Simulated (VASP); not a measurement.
Computed with PBE GGA + U (Dudarev), VASP's PBE PAW potentials (set 64) (plane waves; VASP 6.6.1).

The input files of a VASP run:

**KPOINTS**
```
Automatic
0
G
  7 7 7
0 0 0
```

### POSCAR
```
KTaO3
1.0
  3.9481400000   0.0000000000   0.0000000000
  0.0000000000   3.9481400000   0.0000000000
  0.0000000000   0.0000000000   3.9481400000
K Ta O
1 1 3
Cartesian
  1.9740700000   1.9740700000   1.9740700000
  0.0000000000   0.0000000000   0.0000000000
  0.0000000000   1.9740700000   0.0000000000
  1.9740700000   0.0000000000   0.0000000000
  0.0000000000   0.0000000000   1.9740700000
```

### INCAR
```
ISMEAR=0   ! Gaussian
LDAUL=-1 2 -1
LREAL=.FALSE.   ! projection in real space or not
ISIF=2   ! forces and stress, cell fixed
ALGO=Normal
EDIFF=1E-6
GGA=PE   ! PBE
LMAXMIX=6
SIGMA=0.01   ! width (eV)
LCHARG=.FALSE.
NELM=100
LDAUTYPE=2   ! Dudarev
LDAUJ=0 0 0
PREC=Accurate
ENCUT=400
LDAUU=0 2.0 0
LWAVE=.FALSE.
SYSTEM=KTaO3
LDAU=.TRUE.
LASPH=.TRUE.   ! aspherical one-centre terms
```

POTCAR, in this order: K_sv Ta_pv O (PBE.64 set). Program: vasp_std.

The run wrote:

**OSZICAR**
```
       N       E                     dE             d eps       ncg     rms          rms(c)
DAV:   1     0.290637910302E+03    0.29064E+03   -0.18683E+04   928   0.136E+03
DAV:   2    -0.320315339168E+02   -0.32267E+03   -0.31712E+03  1142   0.412E+02
DAV:   3    -0.477139191281E+02   -0.15682E+02   -0.15644E+02  1382   0.917E+01
DAV:   4    -0.480526321427E+02   -0.33871E+00   -0.33840E+00  1412   0.953E+00
DAV:   5    -0.480551129580E+02   -0.24808E-02   -0.24807E-02  1277   0.801E-01    0.377E+01
DAV:   6    -0.395015862765E+02    0.85535E+01   -0.41222E+01  1111   0.465E+01    0.153E+01
DAV:   7    -0.394092694424E+02    0.92317E-01   -0.17410E+00  1209   0.902E+00    0.904E+00
DAV:   8    -0.393648537910E+02    0.44416E-01   -0.34944E-01  1228   0.479E+00    0.978E-01
DAV:   9    -0.393596947024E+02    0.51591E-02   -0.31549E-02  1224   0.112E+00    0.224E-01
DAV:  10    -0.393597864083E+02   -0.91706E-04   -0.45365E-03  1232   0.605E-01    0.742E-02
DAV:  11    -0.393597929527E+02   -0.65444E-05   -0.62273E-04  1283   0.191E-01    0.419E-02
DAV:  12    -0.393598107327E+02   -0.17780E-04   -0.85001E-05  1295   0.694E-02    0.164E-02
DAV:  13    -0.393598094930E+02    0.12397E-05   -0.11641E-05  1195   0.263E-02    0.483E-03
DAV:  14    -0.393598095152E+02   -0.22170E-07   -0.73155E-07   870   0.758E-03
   1 F= -.39359810E+02 E0= -.39359810E+02  d E =-.355653E-30
```

File OUTCAR:
```
------------------------ aborting loop because EDIFF is reached ----------------------------------------
  FORCE on cell =-STRESS in cart. coord.  units (eV):
  Direction    XX          YY          ZZ          XY          YZ          ZX
  --------------------------------------------------------------------------------------
  Total        4.0442459      4.0442459      4.0442459      0.0000000      0.0000000     -0.0000000
  in kB      105.2859707    105.2859707    105.2859707      0.0000000      0.0000000     -0.0000000
  external PRESSURE =     105.2859707 kB  Pullay stress =       0.0000000 kB
  volume of cell :       61.54
      direct lattice vectors                 reciprocal lattice vectors
     3.948140000  0.000000000  0.000000000     0.253283825  0.000000000  0.000000000
     0.000000000  3.948140000  0.000000000     0.000000000  0.253283825  0.000000000
     0.000000000  0.000000000  3.948140000     0.000000000  0.000000000  0.253283825
 POSITION                                       TOTAL-FORCE (eV/Angst)
 -----------------------------------------------------------------------------------
      1.97407      1.97407      1.97407         0.000000      0.000000      0.000000
      0.00000      0.00000      0.00000         0.000000      0.000000      0.000000
      0.00000      1.97407      0.00000         0.000000      0.000000      0.000000
      1.97407      0.00000      0.00000         0.000000      0.000000      0.000000
      0.00000      0.00000      1.97407         0.000000      0.000000      0.000000
 -----------------------------------------------------------------------------------
    total drift:                                0.000000      0.000000     -0.000000
  FREE ENERGIE OF THE ION-ELECTRON SYSTEM (eV)
  ---------------------------------------------------
  free  energy   TOTEN  =       -39.3598095152 eV

  energy  without entropy=      -39.3598095152  energy(sigma->0) =      -39.35980952
```
(Selected blocks of OUTCAR.)

File OUTCAR:
```
 val. band max:        2.0177995370   @ k =   0.4286   0.4286   0.4286

 cond. band min:       4.5957578818   @ k =   0.0000   0.0000   0.0000


 Fermi energy:         2.0960143237

 k-point     1 :       0.0000    0.0000    0.0000
  band No.  band energies     occupation
      1     -32.3011      2.00000
      2     -32.3011      2.00000
      3     -32.3011      2.00000
      4     -25.2229      2.00000
      5     -15.6164      2.00000
      6     -14.8577      2.00000
      7     -14.8577      2.00000
      8      -8.7817      2.00000
      9      -8.7817      2.00000
     10      -8.7817      2.00000
     11      -0.3826      2.00000
     12      -0.3826      2.00000
     13      -0.3826      2.00000
     14       0.9602      2.00000
     15       0.9602      2.00000
     16       0.9602      2.00000
     17       1.4403      2.00000
     18       1.4403      2.00000
     19       1.4403      2.00000
     20       4.5958      0.00000
     21       4.5958      0.00000
     22       4.5958      0.00000
     23       8.9122      0.00000

 k-point     2 :       0.1429    0.0000    0.0000
  band No.  band energies     occupation
      1     -32.3202      2.00000
      2     -32.3004      2.00000
      3     -32.3004      2.00000
      4     -25.2166      2.00000
      5     -15.5576      2.00000
      6     -14.8511      2.00000
      7     -14.7407      2.00000
      8      -8.7735      2.00000
      9      -8.7735      2.00000
     10      -8.7504      2.00000
     11      -0.8786      2.00000
     12      -0.4055      2.00000
     13      -0.4055      2.00000
     14       0.6743      2.00000
     15       0.6743      2.00000
     16       0.8648      2.00000
     17       0.8830      2.00000
     18       1.3443      2.00000
     19       1.3443      2.00000
     20       4.6293      0.00000
     21       5.2075      0.00000
     22       5.2075      0.00000
     23       9.2585      0.00000

 k-point     3 :       0.2857    0.0000    0.0000
...
```

At this cut-off the stress carries a Pulay error, which pulls relaxed volumes low. Unless said otherwise, spin-orbit coupling is left out, though it shifts the bands of the heavy elements here.

The structure is the cubic perovskite from a computed database's KTaO3 entry, with its cell rescaled; how it stands against other phases isn't given here. The cell was not relaxed at this level and is compressed, hence the large positive pressure. The 7 7 7 mesh leaves out the zone corner R, so the printed band edges are those of the mesh points only, and the full gap can be smaller. The run is one of a series of settings (LDAU = .TRUE., LDAUJ = 0 0 0, LDAUL = -1 2 -1, LDAUTYPE = 2, LDAUU = 0 2.0 0 against the base run), some of them coarse on purpose.
